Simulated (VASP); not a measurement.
Output of a VASP run:

File OSZICAR:
```
...
DAV:   1     0.649273740998E+03    0.64927E+03   -0.31320E+04  1918   0.216E+03
DAV:   2     0.276635912405E+02   -0.62161E+03   -0.60553E+03  1973   0.578E+02
DAV:   3    -0.865036948736E+02   -0.11417E+03   -0.11035E+03  2188   0.178E+02
DAV:   4    -0.943992821755E+02   -0.78956E+01   -0.78393E+01  2214   0.489E+01
DAV:   5    -0.947377447421E+02   -0.33846E+00   -0.33755E+00  2497   0.953E+00    0.137E+01
DAV:   6    -0.912652545262E+02    0.34725E+01   -0.26222E+00  2525   0.231E+01    0.906E+00
DAV:   7    -0.836609407163E+02    0.76043E+01   -0.15979E+00  1969   0.632E+00    0.191E+00
DAV:   8    -0.891247708776E+02   -0.54638E+01   -0.18157E+00  1935   0.613E+00    0.165E+00
DAV:   9    -0.879995018169E+02    0.11253E+01   -0.12311E-01  2151   0.243E+00    0.157E+00
DAV:  10    -0.875760290853E+02    0.42347E+00   -0.17256E-02  2519   0.887E-01    0.106E+00
DAV:  11    -0.844857879423E+02    0.30902E+01   -0.50984E-01  1815   0.394E+00    0.485E-01
DAV:  12    -0.843679859400E+02    0.11780E+00   -0.37253E-02  2331   0.111E+00    0.406E-01
DAV:  13    -0.843195546185E+02    0.48431E-01   -0.44921E-03  2087   0.586E-01    0.347E-01
DAV:  14    -0.842279015799E+02    0.91653E-01   -0.67167E-03  2337   0.487E-01    0.424E-01
DAV:  15    -0.838568856067E+02    0.37102E+00   -0.58530E-02  1820   0.150E+00    0.135E+00
DAV:  16    -0.838348481156E+02    0.22037E-01   -0.20458E-02  2115   0.806E-01    0.119E+00
DAV:  17    -0.836798637404E+02    0.15498E+00   -0.22829E-02  1866   0.856E-01    0.114E+00
DAV:  18    -0.836383398069E+02    0.41524E-01   -0.54702E-03  2222   0.418E-01    0.130E+00
DAV:  19    -0.838558024916E+02   -0.21746E+00   -0.21207E-01  1818   0.216E+00    0.489E-01
DAV:  20    -0.839287652353E+02   -0.72963E-01   -0.19859E-02  2146   0.814E-01    0.137E-01
DAV:  21    -0.839086732328E+02    0.20092E-01   -0.47233E-03  1905   0.414E-01    0.266E-01
DAV:  22    -0.839966061843E+02   -0.87933E-01   -0.23589E-02  1825   0.875E-01    0.875E-02
DAV:  23    -0.840025810082E+02   -0.59748E-02   -0.43389E-03  2204   0.394E-01    0.952E-02
DAV:  24    -0.840012351505E+02    0.13459E-02   -0.74076E-04  2077   0.158E-01    0.771E-02
DAV:  25    -0.840007226693E+02    0.51248E-03   -0.19444E-04  2417   0.109E-01    0.733E-02
DAV:  26    -0.840022528874E+02   -0.15302E-02   -0.14065E-03  1915   0.218E-01    0.182E-01
DAV:  27    -0.840023909278E+02   -0.13804E-03   -0.11611E-04  2340   0.593E-02    0.195E-01
DAV:  28    -0.840023538403E+02    0.37087E-04   -0.23400E-05  2003   0.302E-02    0.189E-01
DAV:  29    -0.840023201763E+02    0.33664E-04   -0.15435E-04  2271   0.728E-02    0.819E-02
DAV:  30    -0.840022044312E+02    0.11575E-03   -0.21702E-04  1923   0.810E-02    0.129E-02
DAV:  31    -0.840023031772E+02   -0.98746E-04   -0.21578E-05  2043   0.240E-02    0.136E-02
DAV:  32    -0.840023156744E+02   -0.12497E-04   -0.35596E-06  2435   0.136E-02    0.130E-02
DAV:  33    -0.840023665126E+02   -0.50838E-04   -0.18827E-05  1925   0.255E-02    0.102E-02
DAV:  34    -0.840024316806E+02   -0.65168E-04   -0.24862E-05  1913   0.301E-02    0.151E-02
DAV:  35    -0.840024319106E+02   -0.22998E-06   -0.12075E-06  2080   0.656E-03    0.104E-02
DAV:  36    -0.840024319686E+02   -0.58009E-07   -0.75091E-07  1615   0.559E-03
   1 F= -.84002432E+02 E0= -.84002432E+02  d E =0.000000E+00
       N       E                     dE             ncg
       N       E                     dE             ncg
       N       E                     dE             ncg
```

File OUTCAR:
```
------------------------ aborting loop because EDIFF is reached ----------------------------------------
  FORCE on cell =-STRESS in cart. coord.  units (eV):
  Direction    XX          YY          ZZ          XY          YZ          ZX
  --------------------------------------------------------------------------------------
  Total        0.0293642      0.0293642     -0.0698691      0.0000000      0.0000000      0.0000000
  in kB        0.2636768      0.2636768     -0.6273919      0.0000000      0.0000000      0.0000000
  external PRESSURE =      -0.0333461 kB  Pullay stress =       0.0000000 kB
  volume of cell :      178.43
      direct lattice vectors                 reciprocal lattice vectors
     3.590035273  0.000000000  0.000000000     0.278548795  0.160820211  0.000000000
    -1.795017637  3.109061964  0.000000000     0.000000000  0.321640421  0.000000000
     0.000000000  0.000000000 15.985593185     0.000000000  0.000000000  0.062556327
 POSITION                                       TOTAL-FORCE (eV/Angst)
 -----------------------------------------------------------------------------------
     -0.00000      2.07271      5.21825        -0.000000      0.000000     -0.014725
      1.79502      1.03635     10.76735         0.000000     -0.000000      0.014725
      1.79502      1.03635     13.21104         0.000000     -0.000000     -0.014725
     -0.00000      2.07271      2.77455        -0.000000      0.000000      0.014725
     -0.00000      2.07271     14.27922         0.000000     -0.000000      0.010619
      1.79502      1.03635      1.70638         0.000000      0.000000     -0.010619
      1.79502      1.03635      6.28642        -0.000000      0.000000      0.010619
     -0.00000      2.07271      9.69917        -0.000000      0.000000     -0.010619
 -----------------------------------------------------------------------------------
    total drift:                               -0.001921      0.001109     -0.000590
  FREE ENERGIE OF THE ION-ELECTRON SYSTEM (eV)
  ---------------------------------------------------
  free  energy   TOTEN  =       -84.0024319686 eV

  energy  without entropy=      -84.0024319686  energy(sigma->0) =      -84.00243197

 total charge

# of ion       s       p       d       tot
------------------------------------------
    1        0.845   0.771  10.022  11.638
    2        0.845   0.771  10.022  11.638
    3        0.845   0.771  10.022  11.638
    4        0.845   0.771  10.022  11.638
    5        1.334   2.406   0.000   3.740
    6        1.334   2.406   0.000   3.740
    7        1.334   2.406   0.000   3.740
    8        1.334   2.406   0.000   3.740
--------------------------------------------------
tot          8.713  12.708  40.089  61.511
```
(Selected blocks of OUTCAR.)

**POSCAR**
```
GaS
1
    3.5900352734     0.0000000000    -0.0000000000
   -1.7950176366     3.1090619644     0.0000000000
    0.0000000000     0.0000000000    15.9855931850
Ga S
4 4
Direct
  0.3333330000   0.6666670000   0.3264343588
  0.6666670000   0.3333330000   0.6735656412
  0.6666670000   0.3333330000   0.8264343588
  0.3333330000   0.6666670000   0.1735656412
  0.3333330000   0.6666670000   0.8932553137
  0.6666670000   0.3333330000   0.1067446863
  0.6666670000   0.3333330000   0.3932553137
  0.3333330000   0.6666670000   0.6067446863
```

Task: Write an INCAR and KPOINTS that could have produced this output.

Result: This is not unique; one that fits is the input of the run itself, r2SCAN meta-GGA, plane waves, VASP's PBE PAW potentials (set 64).

KPOINTS:
```
Regular mesh
0
G
  8 8 2
0 0 0
```

**INCAR**
```
# general
SYSTEM   =  GaS
PREC     =  Accurate
ENCUT    =  400
LREAL    =  .FALSE.
LASPH    =  .TRUE.

# electronic loop
EDIFF    =  1E-7
NELM     =  100
ALGO     =  Normal
LMAXMIX  =  4
LMIXTAU  =  .TRUE.

# smearing
ISMEAR   =  -5

# functional
METAGGA  =  R2SCAN

# ions
ISIF     =  2

# output
LWAVE    =  .FALSE.
LCHARG   =  .FALSE.
LORBIT   =  11
NEDOS    =  601

# other
LEFG     =  .TRUE.
```

**KPOINTS_OPT**
```
k-points along high-symmetry lines
6
Line-mode
Reciprocal
  0.000000   0.000000   0.000000 ! GAMMA
  0.500000   0.000000   0.000000 ! M

  0.500000   0.000000   0.000000 ! M
  0.333333   0.333333   0.000000 ! K

  0.333333   0.333333   0.000000 ! K
  0.000000   0.000000   0.000000 ! GAMMA

  0.000000   0.000000   0.000000 ! GAMMA
  0.000000   0.000000   0.500000 ! A

  0.000000   0.000000   0.500000 ! A
  0.500000   0.000000   0.500000 ! L

  0.500000   0.000000   0.500000 ! L
  0.333333   0.333333   0.500000 ! H

  0.333333   0.333333   0.500000 ! H
  0.000000   0.000000   0.500000 ! A

  0.500000   0.000000   0.500000 ! L
  0.500000   0.000000   0.000000 ! M

  0.333333   0.333333   0.500000 ! H
  0.333333   0.333333   0.000000 ! K
```

POTCAR, in this order: Ga_d S (PBE.64 set). Program: vasp_std.

The structure comes from a computed database's GaS entry (P6_3/mmc); how it stands against other phases isn't given here. It was relaxed first.
